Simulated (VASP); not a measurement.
# Si24O49 (a cell with a defect) in VASP: single point with PBEsol

Aim: the single point of Si24O49 (a cell with a defect) with PBEsol.

Program: VASP 6.6.1. These are calculated values, not measurements. Logs are shortened: lines on timing, memory, paths and dates and some standing lists are left out, and cuts for length are marked.

### 1 The cell of the first run

The cell holds a defect, 73 atoms: a = 9.902 Å, b = 9.902 Å, c = 10.886 Å, α = 90.00°, β = 90.00°, γ = 120.00°.

### 2 Single point, PBEsol

The input, INCAR:

```
SYSTEM = Si24O49
PREC = Accurate ; ENCUT = 520
EDIFF = 1E-6 ; ISMEAR = -1
SIGMA = 0.05 ; LREAL = Auto
LASPH = .TRUE. ; NELM = 100
ALGO = Normal ; ISIF = 2
LWAVE = .FALSE. ; LCHARG = .FALSE.
GGA = PS ; NBANDS = 237
NELECT = 392.0 ; ISYM = 0
```

The input, KPOINTS:

```
Automatic mesh
0
Gamma
  1 1 1
  0.25 0.25 0.25
```

The input, POSCAR:

```
Si24O49
1.0
    9.9016390000      0.0000000000      0.0000000000
   -4.9508190000      8.5750710000      0.0000000000
    0.0000000000      0.0000000000     10.8858800000
Si O
24 49
Direct
    0.2474750000      0.9986390000      0.1762420000
    0.2543440000      0.0434440000      0.6635500000
    0.2345430000      0.4918770000      0.1630190000
    0.2208880000      0.4883300000      0.6697780000
    0.7120890000      0.9969240000      0.1629430000
    0.7429550000      0.0058060000      0.6645430000
    0.7282890000      0.4971730000      0.1610850000
    0.7483830000      0.5093370000      0.6625850000
    0.9907010000      0.2233550000      0.3285550000
    0.9947080000      0.2364940000      0.8485760000
    0.9953450000      0.7265920000      0.3317700000
    0.0129090000      0.7702330000      0.8263940000
    0.5153310000      0.2385240000      0.3379590000
    0.4747150000      0.2203160000      0.8093080000
    0.4842640000      0.7374230000      0.3363990000
    0.4987530000      0.7317750000      0.8241300000
    0.2685500000      0.2561570000      0.0057510000
    0.2133360000      0.2098750000      0.5149640000
    0.2641370000      0.7628030000      0.9975770000
    0.2487130000      0.7633150000      0.5058550000
    0.7351040000      0.2515020000      0.9936390000
    0.7768380000      0.2711010000      0.4929130000
    0.7565900000      0.7648010000      0.9977740000
    0.7570830000      0.7624050000      0.4965510000
    0.2129000000      0.1273950000      0.1163830000
    0.3243060000      0.2239310000      0.7252150000
    0.1981470000      0.6154220000      0.0928850000
    0.2025160000      0.6290140000      0.6098200000
    0.6748450000      0.1248630000      0.1063730000
    0.7174580000      0.1374150000      0.5983420000
    0.7030930000      0.6357740000      0.1068290000
    0.6978200000      0.6269990000      0.5988260000
    0.3770670000      0.0729360000      0.2848780000
    0.3985500000      0.0407550000      0.7474650000
    0.3518270000      0.5749460000      0.2775280000
    0.3769570000      0.5724870000      0.7552260000
    0.8428990000      0.0710150000      0.2692540000
    0.8771140000      0.0831520000      0.7689060000
    0.8669810000      0.5698060000      0.2625340000
    0.8992410000      0.6157250000      0.7482060000
    0.5056350000      0.3113190000      0.4729090000
    0.4195680000      0.2674800000      0.9432200000
    0.4136590000      0.7979620000      0.4430700000
    0.4194200000      0.7818160000      0.9320520000
    0.9409180000      0.3059590000      0.4342570000
    0.9029430000      0.2737350000      0.9530680000
    0.9121080000      0.7838840000      0.4299160000
    0.9201580000      0.7999560000      0.9384500000
    0.0915570000      0.1588330000      0.3948940000
    0.1181210000      0.2017160000      0.9173470000
    0.1166260000      0.6858030000      0.3973570000
    0.1353160000      0.7301290000      0.8940430000
    0.6580560000      0.2078700000      0.3761610000
    0.6142930000      0.1919380000      0.8848220000
    0.6212340000      0.7133050000      0.3942070000
    0.6272650000      0.6999230000      0.8895890000
    0.0753670000      0.3490290000      0.2184680000
    0.0735830000      0.3884260000      0.7603090000
    0.0830310000      0.8636200000      0.2312410000
    0.0890750000      0.9204980000      0.7387850000
    0.5705080000      0.3674230000      0.2281260000
    0.6120850000      0.3843370000      0.7440340000
    0.5525560000      0.8611970000      0.2241130000
    0.5830270000      0.8709750000      0.7246650000
    0.3111410000      0.4244260000      0.0664880000
    0.2219610000      0.3734670000      0.5663750000
    0.3063650000      0.9196160000      0.0740960000
    0.2556210000      0.9196220000      0.5518170000
    0.7753140000      0.4199320000      0.0511970000
    0.8030420000      0.4313730000      0.5543890000
    0.7722280000      0.9227200000      0.0570070000
    0.7989550000      0.9270070000      0.5597710000
    0.3674480000      0.3041450000      0.4117690000
```

Potentials or basis: VASP PAW PBE potentials, release 64 (Si, O).

Command:

```console
$ cat potpaw_PBE.64/Si/POTCAR potpaw_PBE.64/O/POTCAR > POTCAR
$ mpirun -np 1 vasp_std > vasp.out
```

OUTCAR:

```text
SYSTEM = Si24O49
   PREC = Accurate
   ENCUT = 520
   EDIFF = 1E-6
   ISMEAR = -1
   LREAL = Auto
   LASPH = .TRUE.
   NELM = 100
   ISIF = 2
   GGA = PS
   NELECT = 392.0
   ISYM = 0

 ion  position               nearest neighbor table
   1  0.247  0.999  0.176-  25 1.61  59 1.62  33 1.63  67 1.63  17 3.08  13 3.08  11 3.10  19 3.11

   2  0.254  0.043  0.664-  60 1.68  26 1.70  34 1.71  68 1.73  18 2.48  14 2.55  12 3.12
   3  0.235  0.492  0.163-  57 1.62  35 1.62  65 1.62  27 1.63  17 3.05  15 3.09   9 3.12  19 3.12

   4  0.221  0.488  0.670-  66 1.60  58 1.62  28 1.63  36 1.63  10 3.07  16 3.09
   5  0.712  0.997  0.163-  29 1.61  37 1.61  63 1.62  71 1.63  21 3.04  15 3.08   9 3.11  23 3.12

   6  0.743  0.006  0.665-  64 1.61  30 1.62  38 1.62  72 1.63  24 3.08  22 3.10  16 3.11  10 3.12

   7  0.728  0.497  0.161-  69 1.61  61 1.62  39 1.62  31 1.62  13 3.05  21 3.07  23 3.09  11 3.10

   8  0.748  0.509  0.663-  62 1.57  40 1.62  32 1.63  70 1.64  24 3.06  22 3.12
   9  0.991  0.223  0.329-  49 1.60  37 1.62  45 1.62  57 1.63  22 2.98  18 3.05   5 3.11   3 3.12

  10  0.995  0.236  0.849-  46 1.61  50 1.61  58 1.62  38 1.63   4 3.07  21 3.08   6 3.12  17 3.13

  11  0.995  0.727  0.332-  51 1.61  47 1.62  59 1.62  39 1.62  20 3.02   7 3.10   1 3.10  24 3.12
[... 11 lines left out ...]
  18  0.213  0.210  0.515-  66 1.68  49 1.68  73 1.74   2 2.48  26 2.51   9 3.05
  19  0.264  0.763  0.998-  52 1.61  44 1.62  67 1.62  27 1.64   1 3.11   3 3.12  16 3.13  12 3.14

  20  0.249  0.763  0.506-  68 1.60  28 1.63  51 1.64  43 1.64  11 3.02  15 3.08
  21  0.735  0.252  0.994-  54 1.57  46 1.62  69 1.63  29 1.64   5 3.04   7 3.07  10 3.08
  22  0.777  0.271  0.493-  45 1.61  70 1.62  30 1.62  53 1.63  13 2.97   9 2.98   6 3.10   8 3.12

  23  0.757  0.765  0.998-  48 1.61  56 1.62  71 1.63  31 1.63  16 3.06   7 3.09   5 3.12  12 3.13

  24  0.757  0.762  0.497-  32 1.61  47 1.61  72 1.62  55 1.62   8 3.06   6 3.08  15 3.12  11 3.12

  25  0.213  0.127  0.116-   1 1.61  17 1.64
  26  0.324  0.224  0.725-   2 1.70  14 1.76  18 2.51
  27  0.198  0.615  0.093-   3 1.63  19 1.64
  28  0.203  0.629  0.610-  20 1.63   4 1.63
  29  0.675  0.125  0.106-   5 1.61  21 1.64
  30  0.717  0.137  0.598-   6 1.62  22 1.62
  31  0.703  0.636  0.107-   7 1.62  23 1.63
  32  0.698  0.627  0.599-  24 1.61   8 1.63
[... 38 lines left out ...]
  71  0.772  0.923  0.057-  23 1.63   5 1.63
  72  0.799  0.927  0.560-  24 1.62   6 1.63
  73  0.367  0.304  0.412-  41 1.49  18 1.74  13 2.04

IMPORTANT INFORMATION: All symmetrisations will be switched off!
NOSYMM: (Re-)initialisation of all symmetry stuff for point group C_1.

----------------------------------------------------------------------------------------

                                     Primitive cell

  volume of cell :     924.2902

  direct lattice vectors                    reciprocal lattice vectors
     9.901639000  0.000000000  0.000000000     0.100993381  0.058308549  0.000000000
    -4.950819000  8.575071000  0.000000000     0.000000000  0.116617110  0.000000000
     0.000000000  0.000000000 10.885880000     0.000000000  0.000000000  0.091862119

  length of vectors
     9.901639000  9.901638825 10.885880000     0.116617108  0.116617110  0.091862119

  position of ions in fractional coordinates (direct lattice)
     0.247475000  0.998639000  0.176242000
     0.254344000  0.043444000  0.663550000
     0.234543000  0.491877000  0.163019000
     0.220888000  0.488330000  0.669778000
     0.712089000  0.996924000  0.162943000
     0.742955000  0.005806000  0.664543000
[... 65 lines left out ...]
     0.798955000  0.927007000  0.559771000
     0.367448000  0.304145000  0.411769000

  ion indices of the primitive-cell ions
   primitive index   ion index
                 1           1
                 2           2
                 3           3
                 4           4
                 5           5
                 6           6
[... 65 lines left out ...]
                72          72
                73          73

----------------------------------------------------------------------------------------

 KPOINTS: Automatic mesh

Automatic generation of k-mesh.
 Grid dimensions read from file:
 generate k-points for:    1    1    1

 Generating k-lattice:

  Cartesian coordinates                     Fractional coordinates (reciprocal lattice)
     0.100993381  0.058308549  0.000000000     1.000000000 -0.000000000  0.000000000
     0.000000000  0.116617110  0.000000000     0.000000000  1.000000000  0.000000000
     0.000000000  0.000000000  0.091862119     0.000000000  0.000000000  1.000000000

  Length of vectors
     0.116617108  0.116617110  0.091862119

  Shift w.r.t. Gamma in fractional coordinates (k-lattice)
     0.250000000  0.250000000  0.250000000

 Subroutine IBZKPT returns following result:
 ===========================================

 Found      6 irreducible k-points:

 Following reciprocal coordinates:
            Coordinates               Weight
  0.250000  0.250000  0.250000      2.000000
 -0.250000  0.500000  0.250000      2.000000
  0.500000  0.250000  0.250000      2.000000
 -0.250000 -0.250000  0.250000      2.000000
  0.250000  0.500000  0.250000      2.000000
  0.500000 -0.250000  0.250000      2.000000
   k-points           NKPTS =      6   k-points in BZ     NKDIM =      6   number of bands    NBANDS=    237
   number of dos      NEDOS =    301   number of ions     NIONS =     73
   total plane-waves  NPLWV = 537600
   dimension x,y,z NGX =    80 NGY =   80 NGZ =   84
   dimension x,y,z NGXF=   160 NGYF=  160 NGZF=  168
   ions per type =              24  49
   NGX,Y,Z   is equivalent  to a cutoff of  13.43, 13.43, 12.83 a.u.
   NGXF,Y,Z  is equivalent  to a cutoff of  26.86, 26.86, 25.66 a.u.
 SYSTEM =  Si24O49
   PREC   = accura    normal or accurate (medium, high low for compatibility)
   ISTART =      0    job   : 0-new  1-cont  2-samecut
   ICHARG =      2    charge: 1-file 2-atom 10-const
   ISPIN  =      1    spin polarized calculation?
   LNONCOLLINEAR =      F non collinear calculations
   LSORBIT =      F    spin-orbit coupling
   LASPH  =      T    aspherical Exc in radial PAW
   ENCUT  =  520.0 eV  38.22 Ry    6.18 a.u.  18.41 18.41 20.24*2*pi/ulx,y,z
   NELM   =    100;   NELMIN=  2; NELMDL= -5     # of ELM steps
   EDIFF  = 0.1E-05   stopping-criterion for ELM
   LREAL  =      T    real-space projection
   EDIFFG = 0.1E-04   stopping-criterion for IOM
   NSW    =      0    number of steps for IOM
   IBRION =     -1    ionic relax: 0-MD 1-quasi-New 2-CG
   NFREE  =      0    steps in history (QN), initial steepest desc. (CG)
   ISIF   =      2    stress and relaxation
   ISYM   =      0    0-nonsym 1-usesym 2-fastsym
   POTIM  = 0.5000    time-step for ionic-motion
   TEBEG  =    0.0;   TEEND  =   0.0 temperature during run
   PSTRESS=    0.0 pullay stress
   NELECT =     392.0000    total number of electrons
   NUPDOWN=      -1.0000    fix difference up-down
   EMIN   =  10.00;   EMAX   =-10.00  energy-range for DOS
   EFERMI =   0.00;   METHOD = LEGACY
   ISMEAR =    -1;   SIGMA  =   0.05  broadening in eV -4-tet -1-fermi 0-gaus
   EFERMI_NEDOS =   21; number of points for ismear=-14 and -15
   IALGO  =     38    algorithm
   IMIX   =      4    mixing-type and parameters
     AMIX     =   0.40;   BMIX     =  1.00
     AMIX_MAG =   1.60;   BMIX_MAG =  1.00
  volume/ion in A,a.u.               =      12.66        85.44
  Fermi-wavevector in a.u.,A,eV,Ry     =   1.229988  2.324340 20.583839  1.512870
  Thomas-Fermi vector in A             =   2.364854
   LORBIT       =      0    0 simple, 1 ext, 2 COOP (PROOUT), +10 PAW based schemes
   GGA     = PS    functional components
   LHFCALC =     F    Hartree Fock is set to
   AEXX    =    0.0000 exact exchange contribution
   IVDW    =     0    specifies the selected vdW correction
   LEPSILON=     F    determine dielectric tensor
   LRPA    =     F    only Hartree local field effects (RPA)
 non-spin polarized calculation
  energy-cutoff  :      520.00
  volume of cell :      924.29
 maximum number of plane-waves:     24895
 NGX is ok and might be reduce to    80
   NGX = 37   NGY = 37   NGZ = 41

 number of electron     391.9999995 magnetization

 Free energy of the ion-electron system (eV)
  ---------------------------------------------------
  ext. energy  EPLUGINS =         0.00000000
  ---------------------------------------------------
  free energy    TOTEN  =      -582.00362639 eV

  energy without entropy =     -582.00362639  energy(sigma->0) =     -582.00362639

 E-fermi :   4.5411     XC(G=0):  -9.4616

 val. band max:        3.2651388474   @ k =   0.2500   0.5000   0.2500
 cond. band min:       6.2888604129   @ k =   0.5000  -0.2500   0.2500
 fundamental gap:      3.0237215655
 Fermi energy:         4.5410970478

 k-point     1 :       0.2500    0.2500    0.2500
  band No.  band energies     occupation
      1     -19.8559      2.00000
      2     -18.3224      2.00000
      3     -18.1655      2.00000
      4     -18.1217      2.00000
      5     -18.0419      2.00000
      6     -17.9793      2.00000
[... 1255 lines left out ...]
    207       9.4355      0.00000
    208       9.5357      0.00000
 [bands above 208 left out]

------------------------ aborting loop because EDIFF is reached ----------------------------------------

  FORCE on cell =-STRESS in cart. coord.  units (eV):
  Direction    XX          YY          ZZ          XY          YZ          ZX
  --------------------------------------------------------------------------------------
  -------------------------------------------------------------------------------------
  Total       31.8163481     14.3641335     20.5643639      5.8145358     -1.3092932     -0.4625979
  in kB       55.1508939     24.8989859     35.6465503     10.0789960     -2.2695467     -0.8018735
  external PRESSURE =      38.5654767 kB  Pullay stress =       0.0000000 kB

 VOLUME and BASIS-vectors are now :
 -----------------------------------------------------------------------------
  energy-cutoff  :      520.00
  volume of cell :      924.29
      direct lattice vectors                 reciprocal lattice vectors
     9.901639000  0.000000000  0.000000000     0.100993381  0.058308549  0.000000000
    -4.950819000  8.575071000  0.000000000     0.000000000  0.116617110  0.000000000
     0.000000000  0.000000000 10.885880000     0.000000000  0.000000000  0.091862119

 POSITION                                       TOTAL-FORCE (eV/Angst)
 -----------------------------------------------------------------------------------
     -2.49367      8.56340      1.91855        -0.003954     -0.010852     -0.001129
      2.30334      0.37254      7.22333        -0.084754     -0.045431     -0.132076
     -0.11283      4.21788      1.77461        -0.016509     -0.006052      0.010377
     -0.23048      4.18746      7.29112        -0.001423      0.009106     -0.002510
      2.11526      8.54869      1.77378        -0.006174     -0.020172      0.002914
      7.32773      0.04979      7.23414        -0.021341     -0.005809      0.004605
[... 65 lines left out ...]
      3.32152      7.94915      6.09360         0.011525      0.017792     -0.007019
      2.13257      2.60806      4.48247        -0.153264      0.007201     -0.096917
 -----------------------------------------------------------------------------------
    total drift:                                0.013789     -0.014162     -0.008243

  FREE ENERGIE OF THE ION-ELECTRON SYSTEM (eV)
  ---------------------------------------------------
  free  energy   TOTEN  =      -582.0036263909 eV

  energy  without entropy=     -582.0036263908  energy(sigma->0) =     -582.00362639
```

Wall time 52 min (1 thread of Intel Xeon Platinum 8259CL at 2.50GHz (Skylake/Cascade Lake), shared host); peak memory 1.5 GiB.

What came out:

- Free energy: -582.0036 eV
- Largest force: 0.253 eV/Å

Forces on the atoms (eV/Å):
```
Si  -0.004 -0.011 -0.001
Si  -0.085 -0.045 -0.132
Si  -0.017 -0.006  0.010
Si  -0.001  0.009 -0.003
Si  -0.006 -0.020  0.003
Si  -0.021 -0.006  0.005
Si  -0.022  0.009  0.005
Si   0.005  0.018 -0.007
Si   0.001 -0.009 -0.022
Si   0.005 -0.029  0.001
Si  -0.012 -0.014 -0.008
Si   0.011 -0.008  0.015
Si  -0.009 -0.047 -0.079
Si   0.079  0.075  0.076
Si   0.011 -0.030 -0.007
Si   0.002 -0.005  0.001
Si  -0.028 -0.003  0.017
Si   0.022 -0.057  0.068
Si   0.021  0.013  0.007
Si   0.014 -0.002  0.008
Si   0.033  0.033  0.056
Si   0.001  0.017  0.028
Si   0.003  0.008  0.009
Si  -0.008  0.034 -0.031
O   -0.032  0.026  0.002
O   -0.089  0.078 -0.011
O   -0.013  0.010  0.001
O   -0.025 -0.026  0.010
O   -0.035  0.026  0.009
O   -0.013  0.014  0.000
O   -0.026  0.018  0.007
O   -0.002 -0.030  0.036
O    0.009 -0.005  0.029
O    0.065 -0.074  0.010
O    0.000 -0.003  0.015
O    0.007 -0.027 -0.024
O    0.012 -0.013  0.002
O    0.017  0.000  0.007
O    0.017 -0.019  0.005
O    0.008 -0.021  0.000
O    0.158  0.057  0.189
O    0.080  0.002 -0.032
O    0.000  0.018  0.017
O    0.007 -0.003  0.004
O    0.020  0.025  0.007
O    0.003  0.003  0.019
O    0.019 -0.003  0.002
O    0.039  0.008 -0.002
O    0.042 -0.027  0.012
O    0.017 -0.006  0.003
O    0.034 -0.016  0.006
O   -0.011 -0.006 -0.015
O    0.019 -0.024 -0.016
O   -0.077 -0.020 -0.097
O    0.010 -0.008 -0.008
O    0.021 -0.005  0.000
O   -0.023 -0.001 -0.021
O   -0.018  0.019  0.008
O   -0.017  0.002 -0.008
O   -0.012  0.031 -0.032
O   -0.032 -0.007  0.003
O   -0.010 -0.072  0.028
O   -0.015  0.008 -0.012
O   -0.015  0.002 -0.005
O    0.021  0.006 -0.018
O    0.013 -0.013 -0.026
O    0.010  0.015 -0.004
O   -0.016  0.065  0.023
O    0.015  0.007 -0.035
O   -0.021  0.032  0.000
O   -0.015  0.012 -0.003
O    0.012  0.018 -0.007
O   -0.153  0.007 -0.097
```

Caveat: the k points lie up to 0.73 Å⁻¹ apart; the cell carries a net charge on a neutralising background, which shifts energy and pressure; the cell is charged against a uniform background, so pressure and absolute levels hang on convention; the PAW data sets were made with another functional, which shifts forces and pressure a little.
